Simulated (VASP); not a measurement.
These are PBE GGA with D3 dispersion (zero damping), VASP's PBE PAW potentials (set 64) (plane waves; VASP 6.6.1) values and carry that method's errors.

VASP ran on this input.

### KPOINTS
```
k-points along high-symmetry lines
8
Line-mode
Reciprocal
  0.000000   0.000000   0.000000 ! GAMMA
  0.500000   0.500000   0.000000 ! Y

  0.500000   0.500000   0.000000 ! Y
  0.500000   0.500000   0.000000 ! C_0

  0.500000  -0.500000   0.000000 ! SIGMA_0
  0.000000   0.000000   0.000000 ! GAMMA

  0.000000   0.000000   0.000000 ! GAMMA
  0.000000   0.000000   0.500000 ! Z

  0.000000   0.000000   0.500000 ! Z
  0.500000  -0.500000   0.500000 ! A_0

  0.500000   0.500000   0.500000 ! E_0
  0.500000   0.500000   0.500000 ! T

  0.500000   0.500000   0.500000 ! T
  0.500000   0.500000   0.000000 ! Y

  0.000000   0.000000   0.000000 ! GAMMA
  0.500000  -0.000000   0.000000 ! S

  0.500000  -0.000000   0.000000 ! S
  0.500000  -0.000000   0.500000 ! R

  0.500000  -0.000000   0.500000 ! R
  0.000000   0.000000   0.500000 ! Z

  0.000000   0.000000   0.500000 ! Z
  0.500000   0.500000   0.500000 ! T
```

### POSCAR
```
MnF2
1
    4.8922873346     0.0000000000     0.0000000000
    0.0000000000     4.8922873346     0.0000000000
    0.0000000000     0.0000000000     3.3239682883
Mn F
2 4
Direct
  0.0000000000   0.0000000000   0.0000000000
  0.5000000000   0.5000000000   0.5000000000
  0.3035975797   0.3035975797   1.0000000000
  0.8035975797   0.1964024203   0.5000000000
  0.1964024203   0.8035975797   0.5000000000
  0.6964024203   0.6964024203   0.0000000000
```

**INCAR**
```
! general
SYSTEM  = MnF2
PREC    = Accurate
ENCUT   = 520
LREAL   = F   ! projection in real space or not
LASPH   = T   ! aspherical one-centre terms
ICHARG  = 11   ! fixed density

! electronic loop
EDIFF   = 1E-7   ! SCF stop (eV)
NELM    = 100
ALGO    = Normal
LMAXMIX = 4

! smearing
ISMEAR  = 0
SIGMA   = 0.05

! functional
GGA     = PE
IVDW    = 11   ! D3, zero damping

! spin
ISPIN   = 2
MAGMOM  = 4.5 -4.5 -0.0 0.0 0.0 -0.0

! output
LWAVE   = F
LCHARG  = F
LORBIT  = 11
```

POTCAR, in this order: Mn_pv F (PBE.64 set). Program: vasp_std. Read from the step before: CHGCAR.

What VASP printed:

File OSZICAR:
```
       N       E                     dE             d eps       ncg     rms          rms(c)
DAV:   1     0.661357063584E+03    0.66136E+03   -0.31956E+04 11712   0.192E+03
DAV:   2     0.224223651856E+02   -0.63893E+03   -0.61245E+03 13024   0.540E+02
DAV:   3    -0.378653046866E+02   -0.60288E+02   -0.59564E+02 12480   0.172E+02
DAV:   4    -0.393177081939E+02   -0.14524E+01   -0.14514E+01 12296   0.281E+01
DAV:   5    -0.393453357066E+02   -0.27628E-01   -0.27625E-01 12496   0.397E+00
DAV:   6    -0.393461669296E+02   -0.83122E-03   -0.83122E-03 12448   0.670E-01
DAV:   7    -0.393462021431E+02   -0.35214E-04   -0.35214E-04 12952   0.132E-01
DAV:   8    -0.393462037923E+02   -0.16491E-05   -0.16491E-05 12056   0.268E-02
DAV:   9    -0.393462038826E+02   -0.90290E-07   -0.90272E-07 10280   0.605E-03
   1 F= -.40137651E+02 E0= -.40137651E+02  d E =-.104262E-26  mag=     0.0000
```

**OUTCAR**
```



 magnetization (x)

# of ion       s       p       d       tot
------------------------------------------
    1        0.017   0.015   4.508   4.540
    2       -0.017  -0.015  -4.508  -4.540
    3       -0.002  -0.027   0.000  -0.029
    4        0.002   0.027   0.000   0.029
    5        0.002   0.027   0.000   0.029
    6       -0.002  -0.027   0.000  -0.029
--------------------------------------------------
tot          0.000   0.000   0.000   0.000
```
(Selected blocks of OUTCAR.)

### OUTCAR
```
 val. band max:        2.5722101713   @ k =   0.2857   0.2857   0.5000

 cond. band min:       4.8219938523   @ k =   0.0000   0.0000   0.0000



 spin component 1

 k-point     1 :       0.0000    0.0000    0.0000
  band No.  band energies     occupation
      1     -46.8731      1.00000
      2     -46.8036      1.00000
      3     -46.8010      1.00000
      4     -41.9475      1.00000
      5     -41.8813      1.00000
      6     -41.8786      1.00000
      7     -21.2772      1.00000
      8     -20.7760      1.00000
      9     -20.7615      1.00000
     10     -20.7078      1.00000
     11      -4.7148      1.00000
     12      -3.7536      1.00000
     13      -3.2858      1.00000
     14      -3.1897      1.00000
     15      -2.7641      1.00000
     16      -2.7498      1.00000
     17      -2.7124      1.00000
     18      -2.6951      1.00000
     19      -1.8346      1.00000
     20      -1.4588      1.00000
     21      -1.4444      1.00000
     22      -1.1529      1.00000
     23       0.9378      1.00000
     24       1.1786      1.00000
     25       1.3409      1.00000
     26       2.2231      1.00000
     27       2.5084      1.00000
     28       4.8220      0.00000
     29       5.1824      0.00000
     30       5.6712      0.00000
     31       5.6727      0.00000
     32       6.6002      0.00000

 k-point     2 :       0.0714    0.0714    0.0000
  band No.  band energies     occupation
      1     -46.8731      1.00000
      2     -46.8036      1.00000
      3     -46.8010      1.00000
      4     -41.9475      1.00000
      5     -41.8813      1.00000
      6     -41.8786      1.00000
      7     -21.2663      1.00000
      8     -20.7877      1.00000
      9     -20.7630      1.00000
     10     -20.7066      1.00000
     11      -4.6770      1.00000
     12      -3.7383      1.00000
     13      -3.2667      1.00000
     14      -3.1915      1.00000
     15      -2.8137      1.00000
...
```

The density is held fixed in this step, so its total energy and stress have no physical meaning.

The compound is MnF2 in the rutile structure. It was relaxed first.
